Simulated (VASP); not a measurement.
OSZICAR of a VASP run on NbC (rock salt):

OSZICAR:
```
       N       E                     dE             d eps       ncg     rms          rms(c)
DAV:   1     0.153125608925E+03    0.15313E+03   -0.92813E+03  2024   0.142E+03
DAV:   2    -0.142448935657E+02   -0.16737E+03   -0.16061E+03  2272   0.501E+02
DAV:   3    -0.237368279628E+02   -0.94919E+01   -0.89437E+01  2976   0.945E+01
DAV:   4    -0.242946319247E+02   -0.55780E+00   -0.55215E+00  3036   0.231E+01
DAV:   5    -0.243154785066E+02   -0.20847E-01   -0.20848E-01  3180   0.368E+00    0.131E+01
DAV:   6    -0.206762584998E+02    0.36392E+01   -0.19280E+01  3132   0.386E+01    0.393E+00
DAV:   7    -0.205496231746E+02    0.12664E+00   -0.76193E-01  2860   0.933E+00    0.233E+00
DAV:   8    -0.205466874771E+02    0.29357E-02   -0.11040E-01  3024   0.396E+00    0.670E-01
DAV:   9    -0.205446882457E+02    0.19992E-02   -0.15342E-02  2820   0.126E+00    0.315E-01
DAV:  10    -0.205450990056E+02   -0.41076E-03   -0.11727E-03  3172   0.445E-01    0.762E-02
DAV:  11    -0.205450609893E+02    0.38016E-04   -0.24811E-04  2668   0.121E-01    0.211E-02
DAV:  12    -0.205450617338E+02   -0.74450E-06   -0.17390E-05  3192   0.535E-02    0.577E-03
DAV:  13    -0.205450613745E+02    0.35925E-06   -0.43489E-07  1700   0.871E-03
   1 F= -.20545061E+02 E0= -.20545212E+02  d E =0.452596E-03
```

Task: Which electronic solver shows in the log?

Result: It is blocked Davidson (ALGO = Normal, or the opening steps of other solvers). The INCAR had ALGO = Normal.

Task: Can the final energy be trusted as converged?

Result: The calculation finished and met its thresholds. It stopped with EDIFF = 1E-6, NELM = 100 (PBE GGA, plane waves, VASP's PBE PAW potentials (set 64)).

The compound is NbC in the rock salt structure. The cell was not relaxed at this level. The run is one of a series of settings (ISYM = 1 against the base run), some of them coarse on purpose. The electron count is odd and the run is not spin-polarised, which forces a metal.
